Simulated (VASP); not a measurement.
Output of a VASP run:

### OSZICAR
```
       N       E                     dE             d eps       ncg     rms          rms(c)
DAV:   1     0.309513021078E+02    0.30951E+02   -0.98883E+03   728   0.108E+03
DAV:   2    -0.685617259949E+02   -0.99513E+02   -0.97855E+02   965   0.233E+02
DAV:   3    -0.730486908830E+02   -0.44870E+01   -0.44785E+01   937   0.466E+01
DAV:   4    -0.731057059388E+02   -0.57015E-01   -0.56993E-01  1009   0.609E+00
DAV:   5    -0.731070183544E+02   -0.13124E-02   -0.13122E-02   993   0.811E-01    0.539E+01
DAV:   6    -0.680769127681E+02    0.50301E+01   -0.55019E+00   881   0.142E+01    0.387E+01
DAV:   7    -0.639910514512E+02    0.40859E+01   -0.28040E+00   930   0.133E+01    0.638E+00
DAV:   8    -0.667835750051E+02   -0.27925E+01   -0.23088E+00   797   0.107E+01    0.758E+00
DAV:   9    -0.667539319022E+02    0.29643E-01   -0.42203E-01   976   0.490E+00    0.335E+00
DAV:  10    -0.666265526971E+02    0.12738E+00   -0.18168E-01   881   0.341E+00    0.107E+00
DAV:  11    -0.666289851432E+02   -0.24324E-02   -0.44030E-03  1041   0.495E-01    0.618E-01
DAV:  12    -0.666276400448E+02    0.13451E-02   -0.17507E-03   832   0.374E-01    0.742E-01
DAV:  13    -0.666305983065E+02   -0.29583E-02   -0.10429E-02   921   0.736E-01    0.425E-01
DAV:  14    -0.666300652663E+02    0.53304E-03   -0.37907E-04   951   0.144E-01    0.303E-01
DAV:  15    -0.666306791969E+02   -0.61393E-03   -0.80387E-04   900   0.224E-01    0.950E-02
DAV:  16    -0.666307934293E+02   -0.11423E-03   -0.99294E-05   895   0.910E-02    0.512E-02
DAV:  17    -0.666307842111E+02    0.92182E-05   -0.95517E-06  1035   0.296E-02    0.410E-02
DAV:  18    -0.666307911397E+02   -0.69286E-05   -0.11173E-05   867   0.362E-02    0.193E-02
DAV:  19    -0.666307653491E+02    0.25791E-04   -0.36762E-06   860   0.214E-02    0.182E-02
DAV:  20    -0.666307811268E+02   -0.15778E-04   -0.15409E-06   703   0.117E-02    0.519E-03
DAV:  21    -0.666307794485E+02    0.16782E-05   -0.12594E-07   521   0.297E-03    0.473E-03
DAV:  22    -0.666307826338E+02   -0.31853E-05   -0.29643E-07   528   0.464E-03    0.206E-03
DAV:  23    -0.666307816900E+02    0.94384E-06   -0.54159E-08   465   0.216E-03
   1 F= -.66630782E+02 E0= -.66630782E+02  d E =-.666308E+02
```

### OUTCAR
```
------------------------ aborting loop because EDIFF is reached ----------------------------------------
  FORCE on cell =-STRESS in cart. coord.  units (eV):
  Direction    XX          YY          ZZ          XY          YZ          ZX
  --------------------------------------------------------------------------------------
  Total       -0.0003899     -0.0003899     -0.0046283     -0.0000000      0.0000000      0.0000000
  in kB       -0.0089263     -0.0089263     -0.1059535     -0.0000000      0.0000000      0.0000000
  external PRESSURE =      -0.0412687 kB  Pullay stress =       0.0000000 kB
  volume of cell :       69.99
      direct lattice vectors                 reciprocal lattice vectors
     1.820136550 -3.152568764  0.000000000     0.274704664 -0.158600823  0.000000000
     1.820136550  3.152568764  0.000000000     0.274704664  0.158600823  0.000000000
     0.000000000  0.000000000  6.098461401     0.000000000  0.000000000  0.163975786
 POSITION                                       TOTAL-FORCE (eV/Angst)
 -----------------------------------------------------------------------------------
      0.00000      0.00000      0.00000        -0.000000      0.000000      0.000000
      1.82014      1.05086      1.42875        -0.000000     -0.000000     -0.005958
      1.82014     -1.05086      4.66971         0.000000      0.000000      0.005958
 -----------------------------------------------------------------------------------
    total drift:                                0.000000     -0.000000      0.000000
  FREE ENERGIE OF THE ION-ELECTRON SYSTEM (eV)
  ---------------------------------------------------
  free  energy   TOTEN  =       -66.6307816900 eV

  energy  without entropy=      -66.6307816900  energy(sigma->0) =      -66.63078169

 reached required accuracy - stopping structural energy minimisation
```
(Selected blocks of OUTCAR.)

**POSCAR**
```
HfS2
1
    1.8201365501    -3.1525687641    -0.0000000000
    1.8201365501     3.1525687641     0.0000000000
   -0.0000000000    -0.0000000000     6.0984614015
Hf S
1 2
Direct
  0.0000000000   0.0000000000   1.0000000000
  0.3333330000   0.6666670000   0.2342809409
  0.6666670000   0.3333330000   0.7657190591
```

### Question
Write an INCAR and KPOINTS that could have produced this output.

### Answer
This is not unique; one that fits is the input of the run itself, r2SCAN meta-GGA, plane waves, VASP's PBE PAW potentials (set 64).

KPOINTS:
```
K-points
0
G
6 6 4
```

### INCAR
```
SYSTEM = HfS2
PREC = Accurate
ENCUT = 400
EDIFF = 1E-6
NELM = 100
ALGO = Normal
LREAL = .FALSE.
LASPH = .TRUE.
ISMEAR = 0
SIGMA = 0.05
METAGGA = R2SCAN
LMIXTAU = .TRUE.
LMAXMIX = 6
LWAVE = .FALSE.
LCHARG = .FALSE.
IBRION = 2
ISIF = 3
NSW = 60
EDIFFG = -0.02
```

POTCAR, in this order: Hf_pv S (PBE.64 set). Program: vasp_std.

The compound is HfS2 in the 1T layered structure. It was relaxed first. The start is the result of an earlier pass.
